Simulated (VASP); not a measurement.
These are PBE GGA, VASP's PBE PAW potentials (set 64) (plane waves; VASP 6.6.1) values and carry that method's errors.

The input files of a VASP run:

**POSCAR**
```
Si on Al
62.5397640
  0.1228113685   0.0000000000   0.0000000000
 -0.0614056842   0.1063577566   0.0000000000
  0.0000000000   0.0000000000   0.5000000000
Al Si
28 24
direct
  0.0000000000   0.0000000000   0.2357904958
  0.2358446818   0.0462067350   0.3124702346
  0.1904176519   0.2382013976   0.3848994228
  0.0000000000   0.0000000000   0.4603861586
  0.1412510472   0.4288491427   0.2373391771
  0.3811597815   0.4754425082   0.3129225658
  0.3333330000   0.6666670000   0.3846180685
  0.1362385185   0.4253787787   0.4593338476
  0.2875980956   0.8587489528   0.2373391771
  0.5245574918   0.9057172732   0.3129225658
  0.4762481228   0.0941076214   0.3850085661
  0.2891402602   0.8637614815   0.4593338476
  0.4300850768   0.2888232528   0.2374136182
  0.6666670000   0.3333330000   0.3127442805
  0.6178594986   0.5237518772   0.3850085661
  0.4313179857   0.2878018222   0.4603969228
  0.5711508573   0.7124019044   0.2373391771
  0.8103620533   0.7641553182   0.3124702346
  0.7617986024   0.9522162543   0.3848994228
  0.5746212213   0.7108597398   0.4593338476
  0.7111767472   0.1412618240   0.2374136182
  0.9537932650   0.1896379467   0.3124702346
  0.9058923786   0.3821405014   0.3850085661
  0.7121981778   0.1435161636   0.4603969228
  0.8587381760   0.5699149232   0.2374136182
  0.0942827268   0.6188402185   0.3129225658
  0.0477837457   0.8095823481   0.3848994228
  0.8564838364   0.5686820143   0.4603969228
  0.3367993404   0.1711676056   0.5635869185
  0.0000000000   0.0000000000   0.5398343370
  0.1669408982   0.3351958418   0.6639405832
  0.3366337196   0.1688070812   0.6399672410
  0.0000000000   0.0000000000   0.7776140273
  0.1557034272   0.3125964692   0.7413462259
  0.3333330000   0.6666670000   0.5611847228
  0.9990281198   0.4950762518   0.5335369997
  0.1682559436   0.8330591018   0.6639405832
  0.3333330000   0.6666670000   0.6375932543
  0.0089765255   0.5048391240   0.7577189659
  0.1568940420   0.8442965728   0.7413462259
  0.8288323944   0.1656327348   0.5635869185
  0.4960481319   0.0009718802   0.5335369997
  0.6666670000   0.3333330000   0.6675091515
  0.8311929188   0.1678276384   0.6399672410
  0.4958625985   0.9910234745   0.7577189659
  0.6666670000   0.3333330000   0.7456716362
  0.8343672652   0.6632006596   0.5635869185
  0.5049237482   0.5039518681   0.5335369997
  0.6648041582   0.8317440564   0.6639405832
  0.8321723616   0.6633662804   0.6399672410
  0.4951608760   0.5041374015   0.7577189659
  0.6874035308   0.8431059580   0.7413462259
```

### KPOINTS
```
Automatic
0
Gamma
 4 4 1
0 0 0
```

INCAR:
```
SYSTEM  =  Si on Al
PREC  =  Normal; ENCUT  =  350; LREAL  =  Auto
LASPH  =  .TRUE.; SYMPREC  =  1E-4
EDIFF  =  1E-6; NELM  =  100; NELMIN  =  4
ALGO  =  Normal
ISMEAR  =  1; SIGMA  =  0.1
GGA  =  PE
LWAVE  =  .FALSE.; LCHARG  =  .FALSE.; LORBIT  =  11
LVHAR  =  .TRUE.
DIPOL  =  0.5 0.5 0.5
LDIPOL  =  .TRUE.; IDIPOL  =  3
```

POTCAR, in this order: Al Si (PBE.64 set). Program: vasp_std. Read from the step before: WAVECAR.

What VASP printed:

OSZICAR:
```
       N       E                     dE             d eps       ncg     rms          rms(c)
DAV:   1    -0.225226309569E+03   -0.22523E+03   -0.40559E-01  1480   0.975E-01    0.113E+00
DAV:   2    -0.249729958630E+03   -0.24504E+02   -0.58036E+01  1529   0.203E+01    0.123E+01
DAV:   3    -0.224806029294E+03    0.24924E+02   -0.47333E+01  1688   0.191E+01    0.173E+00
DAV:   4    -0.225110403755E+03   -0.30437E+00   -0.46735E+00  1136   0.245E+00    0.470E-01
DAV:   5    -0.225132474268E+03   -0.22071E-01   -0.26612E-01  1200   0.908E-01    0.309E-01
DAV:   6    -0.225131446858E+03    0.10274E-02   -0.13509E-02  1176   0.273E-01    0.186E-01
DAV:   7    -0.225130709095E+03    0.73776E-03   -0.38064E-03  1192   0.159E-01    0.115E-01
DAV:   8    -0.225130362648E+03    0.34645E-03   -0.82019E-04  1144   0.858E-02    0.977E-02
DAV:   9    -0.225130181103E+03    0.18155E-03   -0.47603E-04  1200   0.411E-02    0.596E-02
DAV:  10    -0.225130109780E+03    0.71322E-04   -0.14315E-04  1336   0.195E-02    0.357E-02
DAV:  11    -0.225130075982E+03    0.33799E-04   -0.74176E-05  1168   0.110E-02    0.136E-02
DAV:  12    -0.225130072792E+03    0.31892E-05   -0.12990E-05  1152   0.858E-03    0.127E-02
DAV:  13    -0.225130067965E+03    0.48272E-05   -0.24853E-05  1152   0.684E-03    0.301E-03
DAV:  14    -0.225130068822E+03   -0.85691E-06   -0.21188E-06   760   0.307E-03
   1 F= -.22513007E+03 E0= -.22512350E+03  d E =-.196941E-01
```

OUTCAR:
```
------------------------ aborting loop because EDIFF is reached ----------------------------------------
  FORCE on cell =-STRESS in cart. coord.  units (eV):
  Direction    XX          YY          ZZ          XY          YZ          ZX
  --------------------------------------------------------------------------------------
  Total      -10.3404245    -10.3404229     -6.6345149     -0.0000012     -0.0000000      0.0000000
  in kB      -10.3705668    -10.3705652     -6.6538545     -0.0000012     -0.0000000      0.0000000
  external PRESSURE =      -9.1316621 kB  Pullay stress =       0.0000000 kB
  volume of cell :     1597.52
      direct lattice vectors                 reciprocal lattice vectors
     7.680594000  0.000000000  0.000000000     0.130198263  0.075170008  0.000000000
    -3.840297000  6.651589000  0.000000000     0.000000000  0.150340016  0.000000000
     0.000000000  0.000000000 31.269882000     0.000000000  0.000000000  0.031979654
 POSITION                                       TOTAL-FORCE (eV/Angst)
 -----------------------------------------------------------------------------------
      0.00000      0.00000      7.37314        -0.000000     -0.000000      0.081111
      1.63398      0.30735      9.77091        -0.005508      0.004347     -0.004987
      0.54776      1.58442     12.03576         0.019289      0.003494     -0.006187
      0.00000      0.00000     14.39622        -0.000000     -0.000000     -0.018793
     -0.56202      2.85253      7.42157        -0.001845     -0.009981      0.055383
      1.10169      3.16245      9.78505         0.027866      0.029548     -0.021105
     -0.00000      4.43439     12.02696        -0.000000     -0.000000      0.014960
     -0.58719      2.82944     14.36332         0.003917      0.002583      0.012881
     -1.08893      5.71205      7.42157        -0.007721      0.006589      0.055383
      0.55069      6.02446      9.78505        -0.039522      0.009359     -0.021105
      3.29647      0.62597     12.03917         0.013581     -0.009303      0.003063
     -1.09633      5.74539     14.36332         0.000279     -0.004684      0.012881
      2.19414      1.92113      7.42390        -0.009910      0.010519      0.038761
      3.84030      2.21719      9.77948        -0.000000     -0.000000     -0.006953
      2.73417      3.48378     12.03917        -0.014847     -0.007110      0.003063
      2.20753      1.91434     14.39656         0.008115      0.000125      0.005937
      1.65094      4.73860      7.42157         0.009567      0.003393      0.055383
      3.28948      5.08285      9.77091         0.006518      0.002596     -0.004987
      2.19427      6.33375     12.03576        -0.012670      0.014957     -0.006187
      1.68352      4.72835     14.36332        -0.004195      0.002101      0.012881
      4.91977      0.93962      7.42390        -0.004155     -0.013842      0.038761
      6.59743      1.26139      9.77091        -0.001011     -0.006943     -0.004987
      5.49026      2.54184     12.03917         0.001267      0.016413      0.003063
      4.91896      0.95461     14.39656        -0.004166      0.006966      0.005937
      4.40698      3.79084      7.42390         0.014065      0.003322      0.038761
     -1.65238      4.11627      9.78505         0.011656     -0.038907     -0.021105
     -2.74203      5.38501     12.03576        -0.006618     -0.018451     -0.006187
      4.39440      3.78264     14.39656        -0.003949     -0.007091      0.005937
      1.92948      1.13854     17.62330         0.003220      0.020243     -0.070559
      0.00000      0.00000     16.88056        -0.000000     -0.000000     -0.017897
     -0.00505      2.22958     20.76134         0.022765     -0.000820      0.080229
      1.93728      1.12284     20.01170        -0.016327      0.023902      0.003956
      0.00000      0.00000     24.31590        -0.000000     -0.000000      0.112416
     -0.00457      2.07926     23.18181         0.015355     -0.026021     -0.093080
     -0.00000      4.43439     17.54818        -0.000000     -0.000000      0.009432
      5.77189      3.29304     16.68364        -0.024952      0.029236      0.076390
     -1.90689      5.54117     20.76134        -0.012093     -0.019305      0.080229
     -0.00000      4.43439     19.93747        -0.000000     -0.000000      0.136417
     -1.86979      3.35798     23.69378        -0.021712      0.006198     -0.127119
     -2.03731      5.61591     23.18181        -0.030212     -0.000287     -0.093080
      5.72985      1.10172     17.62330        -0.019141     -0.007333     -0.070559
      3.80621      0.00646     16.68364         0.037795      0.006991      0.076390
      3.84030      2.21719     20.87293        -0.000000     -0.000000     -0.012945
      5.73955      1.11632     20.01170        -0.012536     -0.026091      0.003956
      0.00269      6.59188     23.69378         0.016223      0.015704     -0.127119
      3.84030      2.21719     23.31706        -0.000000     -0.000000     -0.158435
      3.86155      4.41134     17.62330         0.015921     -0.012910     -0.070559
      1.94279      3.35208     16.68364        -0.012843     -0.036227      0.076390
      1.91195      5.53242     20.76134        -0.010673      0.020126      0.080229
      3.84405      4.41244     20.01170         0.028863      0.002189      0.003956
      1.86709      3.35331     23.69378         0.005489     -0.021902     -0.127119
      2.04189      5.60799     23.18181         0.014858      0.026308     -0.093080
 -----------------------------------------------------------------------------------
    total drift:                                0.000191     -0.000113      0.009551
  FREE ENERGIE OF THE ION-ELECTRON SYSTEM (eV)
  ---------------------------------------------------
  free  energy   TOTEN  =      -225.1300688221 eV

  energy  without entropy=     -225.1103747318  energy(sigma->0) =     -225.12350413

 total charge

# of ion       s       p       d       tot
------------------------------------------
    1        0.461   0.292   0.000   0.753
    2        0.431   0.333   0.000   0.764
    3        0.434   0.331   0.000   0.764
    4        0.418   0.344   0.000   0.762
    5        0.458   0.294   0.000   0.752
    6        0.428   0.339   0.000   0.767
    7        0.435   0.328   0.000   0.763
    8        0.448   0.310   0.000   0.757
    9        0.458   0.294   0.000   0.752
   10        0.428   0.339   0.000   0.767
   11        0.428   0.338   0.000   0.766
   12        0.448   0.310   0.000   0.757
   13        0.457   0.294   0.000   0.751
   14        0.430   0.335   0.000   0.765
   15        0.428   0.338   0.000   0.766
   16        0.445   0.308   0.000   0.753
   17        0.458   0.294   0.000   0.752
   18        0.431   0.333   0.000   0.764
   19        0.434   0.331   0.000   0.764
   20        0.448   0.310   0.000   0.757
   21        0.457   0.294   0.000   0.751
   22        0.431   0.333   0.000   0.764
   23        0.428   0.338   0.000   0.766
   24        0.445   0.308   0.000   0.753
   25        0.457   0.294   0.000   0.751
   26        0.428   0.339   0.000   0.767
   27        0.434   0.331   0.000   0.764
   28        0.445   0.308   0.000   0.753
   29        0.767   0.886   0.000   1.654
   30        0.766   0.913   0.000   1.679
   31        0.765   0.901   0.000   1.665
   32        0.763   0.920   0.000   1.683
...
```
(Selected blocks of OUTCAR.)

This is a single-point run, converged electronically, on a geometry that is not fully relaxed: forces of up to 0.16 eV/Å remain.

The cell is a model stack of two materials, strained to share one in-plane lattice.
